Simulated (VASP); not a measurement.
# NiF2 (P-3m1) in VASP: single point with PBE

Aim: the single point of NiF2 with PBE.

Program: VASP 6.6.1. These are calculated values, not measurements. Logs are shortened: lines on timing, memory, paths and dates and some standing lists are left out, and cuts for length are marked.

### Step 1. The cell of the first run

The structure is trigonal, space group P-3m1 (No. 164). The conventional cell has a = 2.880 Å, b = 2.880 Å, c = 4.646 Å, α = 90.00°, β = 90.00°, γ = 120.00°. Ni (site symmetry -3m) has 6 F at 2.03 Å within 2.7 Å. F (site symmetry 3m) has 3 Ni at 2.03 Å within 2.7 Å.

### Step 2. Single point, PBE, collinear spin, ferromagnetic start

The input, INCAR:

```
SYSTEM = NiF2
PREC     = Accurate       ! precision mode
ENCUT    = 600            ! plane-wave cutoff, eV
EDIFF    = 1E-6           ! SCF threshold, eV
ISMEAR   = -1             ! smearing method
SIGMA    = 0.05           ! smearing width, eV
LREAL    = .FALSE.        ! projectors in reciprocal space
LASPH    = .TRUE.         ! aspherical terms in the spheres
NELM     = 200            ! most SCF steps
ALGO     = Normal         ! electronic algorithm
ISIF     = 2              ! what is computed and relaxed
LWAVE    = .FALSE.        ! write WAVECAR
LCHARG   = .TRUE.         ! write CHGCAR
ISPIN    = 2              ! spin polarisation
MAGMOM   = 2.5 0 0        ! initial moments
LORBIT   = 11             ! projections on sites
LMAXMIX  = 4              ! l up to which the mixer works
GGA      = PE             ! functional
LELF     = .TRUE.         ! ELF
LVHAR    = .TRUE.       
NBANDS   = 23             ! bands
GGA_COMPAT= .FALSE.
```

The input, KPOINTS:

```
Automatic mesh
0
G
  11 11 6
  0 0 0
```

The input, POSCAR:

```
NiF2
1.0
    2.8796689800      0.0000000000      0.0000000000
   -1.4398344900      2.4938664900      0.0000000000
    0.0000000000      0.0000000000      4.6455037400
Ni F
1 2
Direct
    0.0000000000      0.0000000000      0.0000000000
    0.3333333333      0.6666666667      0.2520000000
    0.6666666667      0.3333333333      0.7480000000
```

Potentials or basis: VASP PAW PBE potentials, release 64 (Ni, F).

The run is started by

```bash
$ cat potpaw_PBE.64/Ni/POTCAR potpaw_PBE.64/F/POTCAR > POTCAR
$ mpirun -np 1 vasp_std > vasp.out
```

OUTCAR:

```text
SYSTEM = NiF2
   PREC = Accurate
   ENCUT = 600
   EDIFF = 1E-6
   ISMEAR = -1
   LREAL = .FALSE.
   LASPH = .TRUE.
   NELM = 200
   ISIF = 2
   ISPIN = 2
   LORBIT = 11
   GGA = PE

 ion  position               nearest neighbor table
   1  0.000  0.000  0.000-   2 2.03   3 2.03   3 2.03   2 2.03   3 2.03   2 2.03
   2  0.333  0.667  0.252-   1 2.03   1 2.03   1 2.03
   3  0.667  0.333  0.748-   1 2.03   1 2.03   1 2.03

  LATTYP: Found a hexagonal cell.
 ALAT       =     2.8796689800
 C/A-ratio  =     1.6132075500

  Lattice vectors:

 A1 = (   2.8796689800,   0.0000000000,   0.0000000000)
 A2 = (  -1.4398344900,   2.4938664900,   0.0000000000)
 A3 = (   0.0000000000,   0.0000000000,   4.6455037400)

Analysis of symmetry for initial positions (statically):
=====================================================================
 Subroutine PRICEL returns:
 Original cell was already a primitive cell.

 Routine SETGRP: Setting up the symmetry group for a
 hexagonal supercell.

 Subroutine GETGRP returns: Found 12 space group operations
 (whereof 12 operations were pure point group operations)
 out of a pool of 24 trial point group operations.

The static configuration has the point symmetry D_3d.

Analysis of symmetry for dynamics (positions and initial velocities):
=====================================================================
 Subroutine PRICEL returns:
 Original cell was already a primitive cell.

 Routine SETGRP: Setting up the symmetry group for a
 hexagonal supercell.

 Subroutine GETGRP returns: Found 12 space group operations
 (whereof 12 operations were pure point group operations)
 out of a pool of 24 trial point group operations.

The dynamic configuration has the point symmetry D_3d.

Analysis of structural, dynamic, and magnetic symmetry:
=====================================================================
 Subroutine PRICEL returns:
 Original cell was already a primitive cell.

 Routine SETGRP: Setting up the symmetry group for a
 hexagonal supercell.

 Subroutine GETGRP returns: Found 12 space group operations
 (whereof 12 operations were pure point group operations)
 out of a pool of 24 trial point group operations.

The overall configuration has the point symmetry D_3d.

 Subroutine INISYM returns: Found 12 space group operations
 (whereof 12 operations are pure point group operations),
 and found     1 'primitive' translations

----------------------------------------------------------------------------------------

                                     Primitive cell

  volume of cell :      33.3617

  direct lattice vectors                    reciprocal lattice vectors
     2.879668980  0.000000000  0.000000000     0.347262136  0.200491888  0.000000000
    -1.439834490  2.493866490  0.000000000     0.000000000  0.400983775  0.000000000
     0.000000000  0.000000000  4.645503740     0.000000000  0.000000000  0.215261908

  length of vectors
     2.879668980  2.879668979  4.645503740     0.400983775  0.400983775  0.215261908

  position of ions in fractional coordinates (direct lattice)
     0.000000000  0.000000000  0.000000000
     0.333333333  0.666666667  0.252000000
     0.666666667  0.333333333  0.748000000

  ion indices of the primitive-cell ions
   primitive index   ion index
                 1           1
                 2           2
                 3           3

----------------------------------------------------------------------------------------

 KPOINTS: Automatic mesh

Automatic generation of k-mesh.
 Grid dimensions read from file:
 generate k-points for:   11   11    6

 Generating k-lattice:

  Cartesian coordinates                     Fractional coordinates (reciprocal lattice)
     0.031569285  0.018226535  0.000000000     0.090909091  0.000000000  0.000000000
     0.000000000  0.036453070  0.000000000     0.000000000  0.090909091  0.000000000
     0.000000000  0.000000000  0.035876985     0.000000000  0.000000000  0.166666667

  Length of vectors
     0.036453070  0.036453070  0.035876985

  Shift w.r.t. Gamma in fractional coordinates (k-lattice)
     0.000000000  0.000000000  0.000000000

 Subroutine IBZKPT returns following result:
 ===========================================

 Found     84 irreducible k-points:

 Following reciprocal coordinates:
            Coordinates               Weight
  0.000000  0.000000  0.000000      1.000000
  0.090909 -0.000000  0.000000      6.000000
  0.181818 -0.000000  0.000000      6.000000
  0.272727 -0.000000  0.000000      6.000000
  0.363636 -0.000000  0.000000      6.000000
  0.454545 -0.000000  0.000000      6.000000
[... 16 lines left out ...]
  0.000000  0.272727  0.166667      6.000000
  0.363636 -0.000000  0.166667      6.000000
 [... further k-points ...]
   k-points           NKPTS =     84   k-points in BZ     NKDIM =     84   number of bands    NBANDS=     23
   number of dos      NEDOS =    301   number of ions     NIONS =      3
   total plane-waves  NPLWV =  23040
   dimension x,y,z NGX =    24 NGY =   24 NGZ =   40
   dimension x,y,z NGXF=    48 NGYF=   48 NGZF=   80
   ions per type =               1   2
   NGX,Y,Z   is equivalent  to a cutoff of  13.86, 13.86, 14.31 a.u.
   NGXF,Y,Z  is equivalent  to a cutoff of  27.71, 27.71, 28.63 a.u.
 SYSTEM =  NiF2
   PREC   = accura    normal or accurate (medium, high low for compatibility)
   ISTART =      0    job   : 0-new  1-cont  2-samecut
   ICHARG =      2    charge: 1-file 2-atom 10-const
   ISPIN  =      2    spin polarized calculation?
   LNONCOLLINEAR =      F non collinear calculations
   LSORBIT =      F    spin-orbit coupling
   LASPH  =      T    aspherical Exc in radial PAW
   ENCUT  =  600.0 eV  44.10 Ry    6.64 a.u.   5.75  5.75  9.28*2*pi/ulx,y,z
   NELM   =    200;   NELMIN=  2; NELMDL= -5     # of ELM steps
   EDIFF  = 0.1E-05   stopping-criterion for ELM
   LREAL  =      F    real-space projection
   EDIFFG = 0.1E-04   stopping-criterion for IOM
   NSW    =      0    number of steps for IOM
   IBRION =     -1    ionic relax: 0-MD 1-quasi-New 2-CG
   NFREE  =      0    steps in history (QN), initial steepest desc. (CG)
   ISIF   =      2    stress and relaxation
   ISYM   =      2    0-nonsym 1-usesym 2-fastsym
   POTIM  = 0.5000    time-step for ionic-motion
   TEBEG  =    0.0;   TEEND  =   0.0 temperature during run
   PSTRESS=    0.0 pullay stress
   NELECT =      24.0000    total number of electrons
   NUPDOWN=      -1.0000    fix difference up-down
   EMIN   =  10.00;   EMAX   =-10.00  energy-range for DOS
   EFERMI =   0.00;   METHOD = LEGACY
   ISMEAR =    -1;   SIGMA  =   0.05  broadening in eV -4-tet -1-fermi 0-gaus
   EFERMI_NEDOS =   21; number of points for ismear=-14 and -15
   IALGO  =     38    algorithm
   IMIX   =      4    mixing-type and parameters
     AMIX     =   0.40;   BMIX     =  1.00
     AMIX_MAG =   1.60;   BMIX_MAG =  1.00
  volume/ion in A,a.u.               =      11.12        75.05
  Fermi-wavevector in a.u.,A,eV,Ry     =   1.466884  2.772008 29.276311  2.151748
  Thomas-Fermi vector in A             =   2.582568
   LORBIT       =     11    0 simple, 1 ext, 2 COOP (PROOUT), +10 PAW based schemes
   GGA     = PE    functional components
   LHFCALC =     F    Hartree Fock is set to
   AEXX    =    0.0000 exact exchange contribution
   IVDW    =     0    specifies the selected vdW correction
   LEPSILON=     F    determine dielectric tensor
   LRPA    =     F    only Hartree local field effects (RPA)
 spin polarized calculation
  energy-cutoff  :      600.00
  volume of cell :       33.36
 maximum number of plane-waves:      1130
 NGX is ok and might be reduce to    24
   NGX = 11   NGY = 11   NGZ = 19

 number of electron      23.9999982 magnetization       2.0000691

 Free energy of the ion-electron system (eV)
  ---------------------------------------------------
  ext. energy  EPLUGINS =         0.00000000
  ---------------------------------------------------
  free energy    TOTEN  =       -13.73863530 eV

  energy without entropy =      -13.73863522  energy(sigma->0) =      -13.73863526

 E-fermi :   2.8722     XC(G=0): -10.4749

 val. band max:        2.0825848936   @ k =   0.0000   0.4545   0.1667
 cond. band min:       3.5805270647   @ k =   0.0000   0.2727   0.3333
 fundamental gap:      1.4979421711
 Fermi energy:         2.8721533970

 spin component 1

 k-point     1 :       0.0000    0.0000    0.0000
  band No.  band energies     occupation
      1     -21.3131      1.00000
      2     -20.5948      1.00000
      3      -4.4301      1.00000
      4      -2.9916      1.00000
      5      -2.9916      1.00000
      6      -1.0992      1.00000
[... 15 lines left out ...]
     22      25.8348      0.00000
     23      29.2799      0.00000

 k-point     2 :       0.0909   -0.0000    0.0000
  band No.  band energies     occupation
      1     -21.2681      1.00000
      2     -20.5854      1.00000
      3      -4.3285      1.00000
      4      -3.0504      1.00000
      5      -2.9701      1.00000
      6      -1.4664      1.00000
[... 15 lines left out ...]
     22      26.7157      0.00000
     23      28.0087      0.00000
[... 544 lines left out ...]
     22      25.9204      0.00000
     23      29.7337      0.00000

 k-point    24 :       0.3636   -0.0000    0.1667
  band No.  band energies     occupation
      1     -20.7670      1.00000
      2     -20.5539      1.00000
      3      -3.8896      1.00000
      4      -3.4093      1.00000
      5      -2.8427      1.00000
      6      -2.8357      1.00000
[... 15 lines left out ...]
     22      26.6733      0.00000
     23      28.6269      0.00000

 [... further k-points ...]

 spin component 2

 k-point     1 :       0.0000    0.0000    0.0000
  band No.  band energies     occupation
      1     -21.0136      1.00000
      2     -20.2795      1.00000
      3      -4.1572      1.00000
      4      -2.0621      1.00000
      5      -2.0621      1.00000
      6      -0.7837      1.00000
[... 15 lines left out ...]
     22      25.8343      0.00000
     23      29.3880      0.00000

 k-point     2 :       0.0909   -0.0000    0.0000
  band No.  band energies     occupation
      1     -20.9677      1.00000
      2     -20.2691      1.00000
      3      -4.0555      1.00000
      4      -2.1710      1.00000
      5      -2.0467      1.00000
      6      -1.1213      1.00000
[... 15 lines left out ...]
     22      26.9147      0.00000
     23      28.0058      0.00000
[... 544 lines left out ...]
     22      26.0112      0.00000
     23      29.9440      0.00000

 k-point    24 :       0.3636   -0.0000    0.1667
  band No.  band energies     occupation
      1     -20.4558      1.00000
      2     -20.2289      1.00000
      3      -3.5882      1.00000
      4      -3.1017      1.00000
      5      -2.2539      1.00000
      6      -1.8950      1.00000
[... 15 lines left out ...]
     22      26.8162      0.00000
     23      28.8793      0.00000

 [... further k-points ...]

------------------------ aborting loop because EDIFF is reached ----------------------------------------

  FORCE on cell =-STRESS in cart. coord.  units (eV):
  Direction    XX          YY          ZZ          XY          YZ          ZX
  --------------------------------------------------------------------------------------
  -------------------------------------------------------------------------------------
  Total        1.8296992      1.8296992     -1.0642866      0.0000000     -0.0000000      0.0000000
  in kB       87.8702168     87.8702167    -51.1117299      0.0000000     -0.0000000      0.0000000
  external PRESSURE =      41.5429012 kB  Pullay stress =       0.0000000 kB

 VOLUME and BASIS-vectors are now :
 -----------------------------------------------------------------------------
  energy-cutoff  :      600.00
  volume of cell :       33.36
      direct lattice vectors                 reciprocal lattice vectors
     2.879668980  0.000000000  0.000000000     0.347262136  0.200491888  0.000000000
    -1.439834490  2.493866490  0.000000000     0.000000000  0.400983775  0.000000000
     0.000000000  0.000000000  4.645503740     0.000000000  0.000000000  0.215261908

 POSITION                                       TOTAL-FORCE (eV/Angst)
 -----------------------------------------------------------------------------------
      0.00000      0.00000      0.00000         0.000000      0.000000      0.000000
     -0.00000      1.66258      1.17067         0.000000     -0.000000     -0.799416
      1.43983      0.83129      3.47484        -0.000000      0.000000      0.799416
 -----------------------------------------------------------------------------------
    total drift:                                0.000000     -0.000000      0.000000

  FREE ENERGIE OF THE ION-ELECTRON SYSTEM (eV)
  ---------------------------------------------------
  free  energy   TOTEN  =       -13.7386352978 eV

  energy  without entropy=      -13.7386352250  energy(sigma->0) =      -13.73863526

 total charge

# of ion       s       p       d       tot
------------------------------------------
    1        0.302   0.378   8.184   8.864
    2        1.738   4.319   0.000   6.056
    3        1.738   4.319   0.000   6.056
--------------------------------------------------
tot          3.778   9.015   8.184  20.977

 magnetization (x)

# of ion       s       p       d       tot
------------------------------------------
    1       -0.000  -0.002   1.647   1.645
    2        0.005   0.154   0.000   0.159
    3        0.005   0.154   0.000   0.159
--------------------------------------------------
tot          0.011   0.307   1.647   1.964
```

Run time: 94 s. Hardware: 1 thread of Intel Xeon 8481C, shared host; peak memory 0.26 GiB.

Results:

```yaml
Free_energy: -13.7386 eV
Pressure: 4.2 GPa
Largest_force: 0.799 eV/Å
Band_gap_on_the_k_mesh: 1.50 eV (least direct gap 1.58 eV)
Net_moment: 2.00 μB per cell
Site_moments: Ni +1.65; F +0.16 μB
Valence_electrons_inside_the_program's_atomic_spheres: Ni 8.86; F 6.06
```

Forces in eV/Å, atoms in the order of the input:
```
Ni   0.000  0.000  0.000
F    0.000  0.000 -0.799
F    0.000  0.000  0.799
```

Caveat: the stress differs along the axes, from -5 to 9 GPa; a cell with one magnetic atom can't hold antiferromagnetic order, which such compounds often take. A k mesh can miss the band edges.
